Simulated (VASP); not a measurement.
Computed with PBEsol GGA, VASP's PBE PAW potentials (set 64) (plane waves; VASP).

A VASP calculation is set up with these files.

**INCAR**
```
# general
SYSTEM  = MnTlF3
PREC    = Accurate
ENCUT   = 400
LREAL   = .FALSE.
LASPH   = .TRUE.

# electronic loop
EDIFF   = 1E-6
NELM    = 100
ALGO    = Normal
LMAXMIX = 4

# smearing
ISMEAR  = -1
SIGMA   = 0.01

# functional
GGA     = PS

# spin
ISPIN   = 2

# ions
ISIF    = 2

# output
LWAVE   = .FALSE.
LCHARG  = .FALSE.
LORBIT  = 11
```

KPOINTS:
```
Regular mesh
0
G
4 4 4
```

POSCAR:
```
MnTlF3
4.1511250
  0.7071297540  -0.7070837424   0.0000000000
  0.7071297540   0.7070837424   0.0000000000
 -0.0004379536   0.0000000000   0.9994919450
Mn Tl F
1 1 3
Cartesian
  0.7037621945  -0.0000000000   0.4878420234
  1.4074897535   0.0000000000   0.9901766800
  1.0573702307  -0.3539378381   0.4861728719
  1.0573702307   0.3539378381   0.4861728719
  0.7078003228   0.0000000000   0.9871682093
```

POTCAR, in this order: Mn_pv Tl_d F (PBE.64 set). Program: vasp_std. The INCAR's line for the spin-polarised start is left out here.

What VASP printed:

### OSZICAR
```
       N       E                     dE             d eps       ncg     rms          rms(c)
DAV:   1     0.408305994654E+03    0.40831E+03   -0.23217E+04  2960   0.136E+03
DAV:   2    -0.202012491751E+01   -0.41033E+03   -0.38949E+03  3242   0.402E+02
DAV:   3    -0.305977747964E+02   -0.28578E+02   -0.28350E+02  3270   0.114E+02
DAV:   4    -0.309365160597E+02   -0.33874E+00   -0.33855E+00  3062   0.135E+01
DAV:   5    -0.309408663184E+02   -0.43503E-02   -0.43502E-02  3254   0.154E+00    0.161E+01
DAV:   6    -0.287321026107E+02    0.22088E+01   -0.24500E+01  3076   0.351E+01    0.177E+01
DAV:   7    -0.285277490868E+02    0.20435E+00   -0.15594E+00  2880   0.139E+01    0.111E+01
DAV:   8    -0.284780347257E+02    0.49714E-01   -0.30907E-01  3302   0.441E+00    0.577E+00
DAV:   9    -0.284554119744E+02    0.22623E-01   -0.11193E-01  3172   0.287E+00    0.697E-01
DAV:  10    -0.284552649564E+02    0.14702E-03   -0.37736E-02  3050   0.164E+00    0.310E-01
DAV:  11    -0.284557980382E+02   -0.53308E-03   -0.14494E-03  3012   0.282E-01    0.104E-01
DAV:  12    -0.284558801548E+02   -0.82117E-04   -0.12169E-04  3112   0.114E-01    0.398E-02
DAV:  13    -0.284559301929E+02   -0.50038E-04   -0.39050E-05  2938   0.434E-02    0.194E-02
DAV:  14    -0.284559369366E+02   -0.67436E-05   -0.67906E-06  2920   0.170E-02    0.478E-03
DAV:  15    -0.284559371559E+02   -0.21930E-06   -0.44898E-07  1764   0.466E-03
   1 F= -.28455937E+02 E0= -.28455937E+02  d E =-.282063E-11  mag=     5.0000
```

File OUTCAR:
```
------------------------ aborting loop because EDIFF is reached ----------------------------------------
  FORCE on cell =-STRESS in cart. coord.  units (eV):
  Direction    XX          YY          ZZ          XY          YZ          ZX
  --------------------------------------------------------------------------------------
  Total       -1.6861652     -1.6873554     -1.6775146      0.0000000      0.0000000      0.0014842
  in kB      -37.7862692    -37.8129402    -37.5924122      0.0000000      0.0000000      0.0332598
  external PRESSURE =     -37.7305405 kB  Pullay stress =       0.0000000 kB
  volume of cell :       71.50
      direct lattice vectors                 reciprocal lattice vectors
     2.935384000 -2.935193000  0.000000000     0.170335465 -0.170346550  0.000074637
     2.935384000  2.935193000  0.000000000     0.170335465  0.170346550  0.000074637
    -0.001818000  0.000000000  4.149016000     0.000000000  0.000000000  0.241021004
 POSITION                                       TOTAL-FORCE (eV/Angst)
 -----------------------------------------------------------------------------------
      2.92140      0.00000      2.02509        -0.007952      0.000000      0.002718
      5.84267      0.00000      4.11035         0.019938      0.000000     -0.016298
      4.38928     -1.46924      2.01816         0.000625      0.002402      0.004826
      4.38928      1.46924      2.01816         0.000625     -0.002402      0.004826
      2.93817      0.00000      4.09786        -0.013236      0.000000      0.003929
 -----------------------------------------------------------------------------------
    total drift:                               -0.002419      0.000000      0.003353
  FREE ENERGIE OF THE ION-ELECTRON SYSTEM (eV)
  ---------------------------------------------------
  free  energy   TOTEN  =       -28.4559371559 eV

  energy  without entropy=      -28.4559371559  energy(sigma->0) =      -28.45593716

 total charge

# of ion       s       p       d       tot
------------------------------------------
    1        0.186   6.178   4.973  11.337
    2        1.327   0.099   9.677  11.103
    3        1.772   4.357   0.000   6.130
    4        1.772   4.357   0.000   6.130
    5        1.772   4.358   0.000   6.130
--------------------------------------------------
tot          6.831  19.349  14.650  40.830

 magnetization (x)

# of ion       s       p       d       tot
------------------------------------------
    1        0.027   0.027   4.493   4.547
    2       -0.002   0.003   0.001   0.002
    3        0.008   0.062   0.000   0.070
    4        0.008   0.062   0.000   0.070
    5        0.008   0.062   0.000   0.070
--------------------------------------------------
tot          0.049   0.215   4.494   4.759
```
(Selected blocks of OUTCAR.)

OUTCAR:
```
 val. band max:        5.4481133576   @ k =   0.5000   0.2500   0.5000

 cond. band min:       6.0759701982   @ k =   0.0000   0.0000   0.5000


 Fermi energy:         5.6808704668

 spin component 1

 k-point     1 :       0.0000    0.0000    0.0000
  band No.  band energies     occupation
      1     -44.8456      1.00000
      2     -44.8456      1.00000
      3     -44.8452      1.00000
      4     -19.4953      1.00000
      5     -18.9741      1.00000
      6     -18.9717      1.00000
      7      -6.2995      1.00000
      8      -6.2991      1.00000
      9      -6.2203      1.00000
     10      -6.2201      1.00000
     11      -6.2200      1.00000
     12      -2.0862      1.00000
     13      -2.0845      1.00000
     14      -2.0843      1.00000
     15      -0.8886      1.00000
     16      -0.2688      1.00000
     17      -0.2687      1.00000
     18      -0.2670      1.00000
     19      -0.2198      1.00000
     20      -0.2194      1.00000
     21      -0.2193      1.00000
     22       2.5650      1.00000
     23       2.5653      1.00000
     24       2.5662      1.00000
     25       3.2646      1.00000
     26       3.2667      1.00000
     27       9.6532      0.00000
     28      10.5527      0.00000
     29      10.5565      0.00000
     30      10.5601      0.00000

 k-point     2 :       0.2500   -0.0000   -0.0000
  band No.  band energies     occupation
      1     -44.8469      1.00000
      2     -44.8454      1.00000
      3     -44.8451      1.00000
      4     -19.4116      1.00000
      5     -18.9982      1.00000
      6     -18.9683      1.00000
      7      -6.3336      1.00000
      8      -6.2712      1.00000
      9      -6.2709      1.00000
     10      -6.2508      1.00000
     11      -6.2171      1.00000
     12      -2.5211      1.00000
     13      -1.9112      1.00000
     14      -1.9084      1.00000
     15      -1.7892      1.00000
     16      -0.5896      1.00000
...
```

At this cut-off the stress carries a Pulay error, which pulls relaxed volumes low. The run has a spin-polarised start. With one Mn per cell the order is ferromagnetic. Other spin orders were not tried in this run. Unless said otherwise, spin-orbit coupling is left out, though it shifts the bands of the heavy elements here.

The structure comes from a computed database's MnTlF3 entry; how it stands against other phases isn't given here. The entry's lattice was scaled by 0.98 for this run, which makes the volume 5.9 % smaller than the entry's, and the cell was not relaxed at this level.
